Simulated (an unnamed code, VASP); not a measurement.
# Al12Cu (Al(100)-(3x1)-Cu, hollow site) in two plane-wave programs, part 2 of 2

Aim: how closely do two programs agree when they are given the same cell, functional and k mesh? Of the first pair: The structure shown is the start of the unnamed-code relaxation below; VASP solves that cell, so the two are compared at the walk's first step.

VASP 6.6.1 and the unnamed code.

So far: The starting structure; the unnamed code: relaxation, r2SCAN.

### 3. VASP: single point, r2SCAN, start cell, pair 1

Level of this step: r2SCAN; plane waves and PAW (Al, Cu) (VASP).

The same cell, functional, mesh and smearing now go to VASP, with its own data sets.

Lines of VASP's logs that name or quote its potential files are left out.

The input, INCAR:

```
SYSTEM = Al12Cu
PREC = Accurate
ENCUT = 580
EDIFF = 1E-06
NELM = 120
ISMEAR = -1
SIGMA = 0.1
LREAL = .FALSE.
ALGO = Normal
METAGGA = R2SCAN
LASPH = .TRUE.
NBANDS = 36
LORBIT = 11
LWAVE = .FALSE.
LCHARG = .FALSE.
ISIF = 2
LDIPOL = .TRUE.
IDIPOL = 3
DIPOL = 0.5 0.5 0.482
LVHAR = .TRUE.
GGA_COMPAT = .FALSE.
NELMDL = -8
LMIXTAU = .TRUE.
KPAR = 4
```

The input, POSCAR:

```
Al12Cu
1.0
    8.5913473914      0.0000000000      0.0000000000
    0.0000000000      2.8637824638      0.0000000000
    0.0000000000      0.0000000000     24.6738467719
Al Cu
12 1
Direct
    0.1666666397      0.4999999190      0.3444943173
    0.5000000000      0.4999999190      0.3444943173
    0.8333332794      0.4999999190      0.3444943173
    0.0000000001      0.9999999190      0.4265650224
    0.3333332794      0.9999999190      0.4265650224
    0.6666666397      0.9999999190      0.4265650224
    0.1666666397      0.4999999190      0.5086357274
    0.5000000000      0.4999999190      0.5086357274
    0.8333332794      0.4999999190      0.5086357274
    0.0000000001      0.9999999190      0.5907064324
    0.3333332794      0.9999999190      0.5907064324
    0.6666666397      0.9999999190      0.5907064324
    0.1666666397      0.4999999190      0.6555056919
```

The input, KPOINTS:

```
Automatic mesh
0
Gamma
4 10 1
0 0 0
```

Potentials, in the order of the species: Al and Cu (PBE family, release 64).

On the command line:

```console
$ mpirun -np 4 vasp_std
```

Numbers of over 12 decimals in the logs are rounded to 6 here.

Output:

```text
[banner, memory and clock lines left out]
running    4 mpi-ranks, on    1 nodes
 distrk:  each k-point on    1 cores,    4 groups
 distr:  one band on    1 cores,    1 groups

 POSCAR found type information on POSCAR AlCu
 POSCAR found :  2 types and      13 ions
|                                                                             |
|               ----> ADVICE to this user running VASP <----                  |
|                                                                             |
|     You enforced a specific xc type in the INCAR file but a different       |
|     [... a line on the potential file left out ...]
|     I HOPE YOU KNOW WHAT YOU ARE DOING!                                     |
|                                                                             |

 LDA part: xc-table for (None), standard interpolation
 POSCAR, INCAR and KPOINTS ok, starting setup
 FFT: planning ... GRIDC
 FFT: planning ... GRID_SOFT
 FFT: planning ... GRID
 WAVECAR not read
 entering main loop
       N       E                     dE             d eps       ncg     rms          rms(c)
DAV:   1     0.180623482774E+03    0.18062E+03   -0.15349E+04  1296   0.104E+03
DAV:   2    -0.788722582502E+02   -0.25950E+03   -0.23952E+03  1604   0.199E+02
DAV:   3    -0.950705207964E+02   -0.16198E+02   -0.15462E+02  1672   0.578E+01
DAV:   4    -0.959235756846E+02   -0.85305E+00   -0.84844E+00  2108   0.163E+01
DAV:   5    -0.959460225828E+02   -0.22447E-01   -0.22428E-01  2016   0.217E+00
DAV:   6    -0.959470938636E+02   -0.10713E-02   -0.10710E-02  2212   0.550E-01
DAV:   7    -0.959471382189E+02   -0.44355E-04   -0.44349E-04  2068   0.877E-02
DAV:   8    -0.959471414166E+02   -0.31977E-05   -0.31975E-05  2004   0.219E-02    0.194E+01
DAV:   9    -0.107939677882E+03   -0.11993E+02   -0.14240E+02  2008   0.261E+02    0.178E+01
DAV:  10    -0.979497677727E+02    0.99899E+01   -0.60791E+01  1992   0.669E+01    0.104E+01
DAV:  11    -0.915573438711E+02    0.63924E+01   -0.32045E+01  1724   0.249E+01    0.613E+00
DAV:  12    -0.907590455392E+02    0.79830E+00   -0.10199E+01  1832   0.587E+01    0.321E+00
DAV:  13    -0.902009100455E+02    0.55814E+00   -0.10725E+00  1896   0.542E+00    0.358E+00
DAV:  14    -0.898012420675E+02    0.39967E+00   -0.20602E-01  1848   0.910E+00    0.196E+00
[...]
DAV:  48    -0.880130636035E+02    0.16521E-03   -0.78984E-05  1312   0.551E-02    0.122E-02
DAV:  49    -0.880132624470E+02   -0.19884E-03   -0.86037E-05  1384   0.645E-02    0.612E-03
DAV:  50    -0.880132188384E+02    0.43609E-04   -0.40370E-05  1344   0.367E-02    0.615E-03
DAV:  51    -0.880132371522E+02   -0.18314E-04   -0.21698E-06  1424   0.979E-03    0.289E-03
DAV:  52    -0.880132966872E+02   -0.59535E-04   -0.52346E-06  1332   0.169E-02    0.511E-03
DAV:  53    -0.880133319742E+02   -0.35287E-04   -0.45022E-06  1248   0.150E-02    0.418E-03
DAV:  54    -0.880133355433E+02   -0.35692E-05   -0.14505E-06  1080   0.920E-03    0.174E-03
DAV:  55    -0.880133356416E+02   -0.98260E-07   -0.67360E-07  1024   0.654E-03
   1 F= -.88013336E+02 E0= -.87926989E+02  d E =-.172694E+00
```

Hardware: 4 MPI ranks of AMD EPYC 9R45 (Zen 5), shared host.

OUTCAR, selected parts (step 3):

```text
ion  position               nearest neighbor table
   1  0.167  0.500  0.344-   4 2.86   4 2.86   5 2.86   5 2.86   3 2.86   2 2.86
   2  0.500  0.500  0.344-   3 2.86   6 2.86   6 2.86   1 2.86   5 2.86   5 2.86
   3  0.833  0.500  0.344-   2 2.86   6 2.86   6 2.86   1 2.86   4 2.86   4 2.86
   4  0.000  1.000  0.427-   5 2.86   7 2.86   7 2.86   1 2.86   1 2.86   9 2.86   9 2.86   6 2.86
                             3 2.86   3 2.86
   5  0.333  1.000  0.427-   4 2.86   7 2.86   7 2.86   1 2.86   1 2.86   8 2.86   8 2.86   6 2.86
                             2 2.86   2 2.86
   6  0.667  1.000  0.427-   8 2.86   8 2.86   9 2.86   9 2.86   2 2.86   2 2.86   3 2.86   3 2.86
                             5 2.86   4 2.86
   7  0.167  0.500  0.509-   4 2.86  10 2.86   4 2.86  10 2.86   5 2.86   5 2.86  11 2.86  11 2.86
                             9 2.86   8 2.86
   8  0.500  0.500  0.509-   9 2.86   6 2.86  12 2.86   6 2.86  12 2.86   5 2.86  11 2.86  11 2.86
                             5 2.86   7 2.86
   9  0.833  0.500  0.509-   8 2.86   6 2.86  12 2.86   6 2.86  12 2.86   7 2.86   4 2.86  10 2.86
                            10 2.86   4 2.86
  10  0.000  1.000  0.591-  13 2.58  13 2.58  11 2.86   7 2.86   7 2.86   9 2.86   9 2.86  12 2.86

  LATTYP: Found a simple orthorhombic cell.
 ALAT       =     2.8637824638
 B/A-ratio  =     3.0000000000
 C/A-ratio  =     8.6158243804

 Subroutine GETGRP returns: Found  4 space group operations
 (whereof  2 operations were pure point group operations)

The static configuration has the point symmetry C_1h.
 The point group associated with its full space group is C_2v.

 Found     18 irreducible k-points:

   k-points           NKPTS =     18   k-points in BZ     NKDIM =     18   number of bands    NBANDS=     36

   dimension x,y,z NGX =    70 NGY =   24 NGZ =  196
   dimension x,y,z NGXF=   140 NGYF=   48 NGZF=  392

   ENCUT  =  580.0 eV  42.63 Ry    6.53 a.u.  16.87  5.62 48.45*2*pi/ulx,y,z

   NELECT =      47.0000    total number of electrons

 k-points in reciprocal lattice and weights: Automatic mesh
   0.00000000  0.00000000  0.00000000       0.025
   0.25000000  0.00000000  0.00000000       0.050
   0.50000000  0.00000000  0.00000000       0.025
   0.00000000  0.10000000  0.00000000       0.050
   0.25000000  0.10000000  0.00000000       0.100
   0.50000000  0.10000000  0.00000000       0.050
   0.00000000  0.20000000  0.00000000       0.050
   0.25000000  0.20000000  0.00000000       0.100
   0.50000000  0.20000000  0.00000000       0.050
[...]
0.25000000  0.50000000  0.00000000       0.050
   0.50000000  0.50000000  0.00000000       0.025

 dipolmoment           0.000000      0.000000     -0.053014 electrons x Angstroem

 average (electrostatic) potential at core
       1 -83.5127       2 -83.4986       3 -83.4986       4 -83.5561       5 -83.5561
       6 -83.5420       7 -83.5709       8 -83.5592       9 -83.5592      10 -83.4624
      11 -83.4623      12 -83.4676      13 -76.7916

 E-fermi :   0.0815

 k-point     1 :       0.0000    0.0000    0.0000
  band No.  band energies     occupation
    ...
     20      -2.1565      2.00000
     21      -1.5181      2.00000
     22      -1.4937      2.00000
     23      -0.6052      1.99792
     24      -0.3972      1.98345
     25       0.5677      0.01534
     26       0.6210      0.00903
     27       0.6729      0.00538
     28       2.3079      0.00000
     29       2.9500      0.00000
    ...

 k-point     2 :       0.2500    0.0000    0.0000
  band No.  band energies     occupation
    ...
     19      -2.2850      2.00000
     20      -1.5507      2.00000
     21      -1.3137      2.00000
     22      -0.9717      1.99995
     23      -0.8280      1.99978
     24       0.2256      0.38269
     25       0.5500      0.01828
     26       0.7146      0.00355
     27       1.8779      0.00000
     28       2.1258      0.00000
    ...

 k-point     3 :       0.5000    0.0000    0.0000
  band No.  band energies     occupation
    ...
     19      -2.4312      2.00000
     20      -2.1019      2.00000
     21      -1.6394      2.00000
     22      -0.2553      1.93335
     23      -0.0291      1.50256
     24       0.4210      0.06488
     25       1.3293      0.00001
     26       1.4940      0.00000
     27       2.0202      0.00000
     28       2.3489      0.00000
    ...

  Total       -8.1762887    -10.6448438     -3.3531428      0.0000000      0.0000000      0.0000000
  in kB      -21.5788667    -28.0938788     -8.8496166      0.0000000      0.0000000      0.0000000
  external PRESSURE =     -19.5074540 kB  Pullay stress =       0.0000000 kB

  energy-cutoff  :      580.00
  volume of cell :      607.07
      direct lattice vectors                 reciprocal lattice vectors
     8.591347391  0.000000000  0.000000000     0.116396178  0.000000000  0.000000000
     0.000000000  2.863782464  0.000000000     0.000000000  0.349188534  0.000000000
     0.000000000  0.000000000 24.673846772     0.000000000  0.000000000  0.040528743

 POSITION                                       TOTAL-FORCE (eV/Angst)
 -----------------------------------------------------------------------------------
      1.43189      1.43189      8.50000         0.000000      0.000000      0.088929
      4.29567      1.43189      8.50000         0.048857      0.000000      0.076576
      7.15946      1.43189      8.50000        -0.048857      0.000000      0.076576
      0.00000      2.86378     10.52500        -0.045641      0.000000     -0.020156
      2.86378      2.86378     10.52500         0.045641      0.000000     -0.020156
      5.72756      2.86378     10.52500         0.000000      0.000000     -0.033981
      1.43189      1.43189     12.55000         0.000000      0.000000      0.116981
      4.29567      1.43189     12.55000         0.030499      0.000000      0.077004
      7.15946      1.43189     12.55000        -0.030499      0.000000      0.077004
      0.00000      2.86378     14.57500        -0.090753      0.000000      0.355611
      2.86378      2.86378     14.57500         0.090753      0.000000      0.355611
      5.72756      2.86378     14.57500         0.000000      0.000000     -0.120090
      1.43189      1.43189     16.17385         0.000000      0.000000     -1.029909
 -----------------------------------------------------------------------------------
    total drift:                                0.000836     -0.000016     -0.004945

  FREE ENERGIE OF THE ION-ELECTRON SYSTEM (eV)
  ---------------------------------------------------
  free  energy   TOTEN  =       -88.0133356416 eV

  energy  without entropy=      -87.8406419902  energy(sigma->0) =      -87.92698882

 vacuum level on the upper side and lower side of the slab         4.042         4.432

 total charge
# of ion       s       p       d       tot
------------------------------------------
    1        0.463   0.309   0.000   0.772
    2        0.462   0.309   0.000   0.771
    3        0.462   0.309   0.000   0.771
    4        0.421   0.348   0.000   0.769
    5        0.421   0.348   0.000   0.769
    6        0.418   0.351   0.000   0.769
    7        0.414   0.354   0.000   0.768
    8        0.419   0.349   0.000   0.768
    9        0.419   0.349   0.000   0.768
   10        0.427   0.344   0.000   0.771
   11        0.427   0.344   0.000   0.771
   12        0.462   0.312   0.000   0.774
   13        0.451   0.250   9.223   9.923
--------------------------------------------------
tot          5.666   4.276   9.223  19.164

[... 3 further parts left out ...]
```

### 4. Side by side

Known differences besides the potentials themselves: VASP keeps PBE cores, the unnamed code makes them for the functional; the data sets hold 55 valence electrons in the unnamed code (on its default PAW (the set named soft_2) files) and 47 in VASP; the cutoff is 500 eV in the unnamed code and 580 eV in VASP. Total energies have different zeros and are not compared.

Forces on 7 of the 13 atoms, those with the largest forces and the largest differences (eV/Å; atoms numbered as in POSCAR):

```
atom       unnamed x, y, z          VASP x, y, z
 Al2   0.050, 0.000, 0.063   0.049, 0.000, 0.077
 Al3  -0.050, 0.000, 0.063  -0.049, 0.000, 0.077
 Al7   0.000, 0.000, 0.117   0.000, 0.000, 0.117
Al10  -0.088, 0.000, 0.374  -0.091, 0.000, 0.356
Al11   0.088, 0.000, 0.374   0.091, 0.000, 0.356
Al12  0.000, 0.000, -0.109  0.000, 0.000, -0.120
Cu13  0.000, 0.000, -1.033  0.000, 0.000, -1.030
```

The forces differ by 6.0 meV/Å r.m.s., which is 3.2 % of the r.m.s. force of 0.190 eV/Å (both taken over all components). Where the cell holds vacuum, a pressure given here is an average over it and none of the material.

### 5. The unnamed code: relaxation, r2SCAN

This run makes the geometry at which the two programs are then compared.

The structure compared here is the end of the unnamed-code relaxation.

This is the run of step 2 again, met here at its other cell.

### 6. VASP: single point, r2SCAN, relaxed atoms in a fixed cell, pair 2

The same cell, functional, mesh and smearing now go to VASP, with its own data sets.

INCAR, as its differences from that of step 3:

```diff
@@ -18,3 +18,3 @@
 IDIPOL = 3
-DIPOL = 0.5 0.5 0.482
+DIPOL = 0.5 0.5 0.48
 LVHAR = .TRUE.
```

The input, POSCAR:

```
Al12Cu
1.0
    8.5913473914      0.0000000000      0.0000000000
    0.0000000000      2.8637824638      0.0000000000
    0.0000000000      0.0000000000     24.6738467719
Al Cu
12 1
Direct
    0.1666666667      0.5000000000      0.3444943173
    0.5000000017      0.5000000000      0.3444943173
    0.8333333317      0.5000000000      0.3444943173
    0.0000000017      0.0000000000      0.4265650224
    0.3333333317      0.0000000000      0.4265650224
    0.6666666667      0.0000000000      0.4265650224
    0.1666666667      0.5000000000      0.5120754630
    0.5012852532      0.5000000000      0.5067924835
    0.8320480802      0.5000000000      0.5067924835
    0.9756047628      0.0000000000      0.5916052861
    0.3577285706      0.0000000000      0.5916052861
    0.6666666667      0.0000000000      0.5879487207
    0.1666666667      0.5000000000      0.6343664907
```

KPOINTS is that of step 3.

On the command line:

```console
$ mpirun -np 4 vasp_std
```

Output:

```text
[banner, memory and clock lines left out]
running    4 mpi-ranks, on    1 nodes
[...]
[... a notice as in an earlier step ...]

 LDA part: xc-table for (None), standard interpolation
 POSCAR, INCAR and KPOINTS ok, starting setup
[...]
entering main loop
       N       E                     dE             d eps       ncg     rms          rms(c)
DAV:   1     0.184452270666E+03    0.18445E+03   -0.15436E+04  1296   0.104E+03
DAV:   2    -0.785575917561E+02   -0.26301E+03   -0.24366E+03  1576   0.203E+02
DAV:   3    -0.949506255243E+02   -0.16393E+02   -0.15663E+02  1688   0.601E+01
DAV:   4    -0.957749723578E+02   -0.82435E+00   -0.82005E+00  2016   0.160E+01
[...]
DAV:  68    -0.882613332600E+02    0.81435E-05   -0.14463E-06  1088   0.888E-03    0.764E-04
DAV:  69    -0.882613460216E+02   -0.12762E-04   -0.24892E-06  1084   0.996E-03    0.375E-04
DAV:  70    -0.882613462206E+02   -0.19905E-06   -0.47238E-07  1024   0.619E-03
   1 F= -.88261346E+02 E0= -.88178407E+02  d E =-.165878E+00
```

From OUTCAR (step 6):

```text
  Total       -5.0399265     -9.1441919     -0.4725227      0.0000000      0.0000000      0.0000000
  in kB      -13.3013775    -24.1333575     -1.2470823      0.0000000      0.0000000      0.0000000
  external PRESSURE =     -12.8939391 kB  Pullay stress =       0.0000000 kB

 POSITION                                       TOTAL-FORCE (eV/Angst)
 -----------------------------------------------------------------------------------
      1.43189      1.43189      8.50000         0.000000      0.000000      0.039666
      4.29567      1.43189      8.50000         0.077778      0.000000      0.042802
      7.15946      1.43189      8.50000        -0.077778      0.000000      0.042802
      0.00000      0.00000     10.52500         0.046053      0.000000      0.056100
      2.86378      0.00000     10.52500        -0.046053      0.000000      0.056100
      5.72756      0.00000     10.52500         0.000000      0.000000     -0.176452
      1.43189      1.43189     12.63487         0.000000      0.000000     -0.012257
      4.30672      1.43189     12.50452         0.002023      0.000000     -0.010045
      7.14841      1.43189     12.50452        -0.002023      0.000000     -0.010045
      8.38176      0.00000     14.59718         0.001887      0.000000     -0.014483
      3.07337      0.00000     14.59718        -0.001887      0.000000     -0.014483
      5.72756      0.00000     14.50696         0.000000      0.000000     -0.015011
      1.43189      1.43189     15.65226         0.000000      0.000000      0.015306
 -----------------------------------------------------------------------------------
    total drift:                               -0.000923     -0.000000      0.012295

  FREE ENERGIE OF THE ION-ELECTRON SYSTEM (eV)
  ---------------------------------------------------
  free  energy   TOTEN  =       -88.2613462206 eV

  energy  without entropy=      -88.0954683262  energy(sigma->0) =      -88.17840727

[... 2 parts as in an earlier step ...]

[... 1 further part left out ...]
[key lines of the parts left out:]
E-fermi :  -0.0565
```

### 7. Differences

What differs besides the data sets and the points named for the pairs above, as far as they apply: the data sets hold 55 valence electrons in the unnamed code (on its default PAW (the set named soft_2) files) and 47 in VASP. Total energies have different zeros and are not compared.

The two programs side by side:

```
                                   quantity  unnamed  VASP  difference
 work function, lower of the two faces (eV)    4.32  4.31        0.00
work function, higher of the two faces (eV)    4.39  4.40       -0.01
```

Forces on 9 of the 13 atoms, those with the largest forces and the largest differences (eV/Å; atoms numbered as in POSCAR):

```
atom       unnamed x, y, z           VASP x, y, z
 Al1   0.000, 0.000, 0.028    0.000, 0.000, 0.040
 Al2   0.079, 0.000, 0.031    0.078, 0.000, 0.043
 Al3  -0.079, 0.000, 0.031   -0.078, 0.000, 0.043
 Al4   0.046, 0.000, 0.056    0.046, 0.000, 0.056
 Al5  -0.046, 0.000, 0.056   -0.046, 0.000, 0.056
 Al6  0.000, 0.000, -0.178   0.000, 0.000, -0.176
Al10   0.012, 0.000, 0.007   0.002, 0.000, -0.014
Al11  -0.012, 0.000, 0.007  -0.002, 0.000, -0.014
Cu13  0.000, 0.000, -0.011    0.000, 0.000, 0.015
```

The forces differ by 8.0 meV/Å r.m.s., which is 20.2 % of the r.m.s. force of 0.039 eV/Å (both taken over all components). Where the cell holds vacuum, a pressure given here is an average over it and none of the material.

### 8. Outcome

- r.m.s. force difference (single point, r2SCAN, start cell, pair 1): 6.0 meV/Å
- r.m.s. force difference (single point, r2SCAN, relaxed atoms in a fixed cell, pair 2): 8.0 meV/Å

What this shows: The r.m.s. force difference is 8.0 meV/Å (single point, r2SCAN, relaxed atoms in a fixed cell, pair 2), within the 12 meV/Å picked in this series as the mark of a large difference. The data sets hold unlike numbers of valence electrons (55 in the unnamed code and 47 in VASP), so part of the differences may come from the potentials. How closely two codes agree says nothing of how well the functional describes the real material.

[Lines on the potential files, build, host, timing and source positions are cut from VASP's logs without a mark.]

[Logs are printed without paths, hosts, clocks, repeated set-up lines and the standing remarks that a program may print on its own settings, such as how far it seeks lower states.]

[Hosts, paths, dates, database ids (printed as entryN), source tags and the programs' standing remarks are cut or masked in the printed files.]

[VASP runs that did not converge can be left out without a line of their own.]
